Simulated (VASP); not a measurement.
Wanted: the native input for a VASP 6.6.1 run.

* Task: single point
* Functional: PBEsol
* Dispersion: D3(BJ)
* Potentials or basis: VASP PAW PBE potentials, release 64 (Na_pv, H, Be)
* Cutoff: 520 eV
* k mesh: 4 × 5 × 4
* Occupations: tetrahedron
* Spin: no spin polarisation
* Dipole correction: no
* Further INCAR settings: ALGO = Normal; EDIFF = 1e-06; NBANDS = 14

The structure of NaBeH3 (a cell with a defect) lies in POSCAR:

```
NaBeH3
1.0
    3.2889170000     -0.0343070000     -0.0018410000
   -0.0343070000      3.1913100000     -0.0118850000
   -0.0018410000     -0.0118850000      3.3119960000
Na H Be
1 3 1
Direct
    0.5139811420      0.4796652337      0.5037699504
    0.9624106216      1.0036868897      1.1043825586
    1.0970521481     -0.0072208646      0.3901064050
    0.0617609220      0.5242608590      0.0509120609
    0.4758661638     -0.0038609357      0.0123699372
```

The cell was built by a generator and needn't be a form met in nature.

The input as run:

INCAR

```
  ALGO = Normal
  EDIFF = 1E-6
  ENCUT = 520
  GGA = PS
  ISIF = 2
  ISMEAR = -5
  IVDW = 12
  LASPH = T
  LCHARG = F
  LREAL = F
  LWAVE = F
  NBANDS = 14
  NELM = 100
  PREC = Accurate
  SIGMA = 0.1
```

KPOINTS

```
k-points
0
Gamma
  4 5 4
```

Potentials or basis: VASP PAW PBE potentials, release 64 (Na_pv, H, Be).

Run with:

```sh
$ cat potpaw_PBE.64/Na_pv/POTCAR potpaw_PBE.64/H/POTCAR potpaw_PBE.64/Be/POTCAR > POTCAR
$ mpirun -np 1 vasp_std > vasp.out
```

It gave:

```yaml
Pressure: 16.2 GPa
Largest_force: 2.287 eV/Å
Band_gap_on_the_k_mesh: none (metal or under the smearing width)
Dispersion_energy_per_atom: -0.138 eV
```

Caveat: the k mesh is coarse (spacing up to 0.48 Å⁻¹), so the values aren't converged; so large a pressure means that the cell lies far from this level's equilibrium, or that cutoff or potentials fall short; the potentials were made for another functional, which shifts forces and pressure; tetrahedron occupations give inexact forces and stress in metals.

Run time: 12 s on 1 thread of Intel(R) Xeon(R) Platinum 8488C (Sapphire Rapids), on a shared host, peak memory 0.16 GiB.
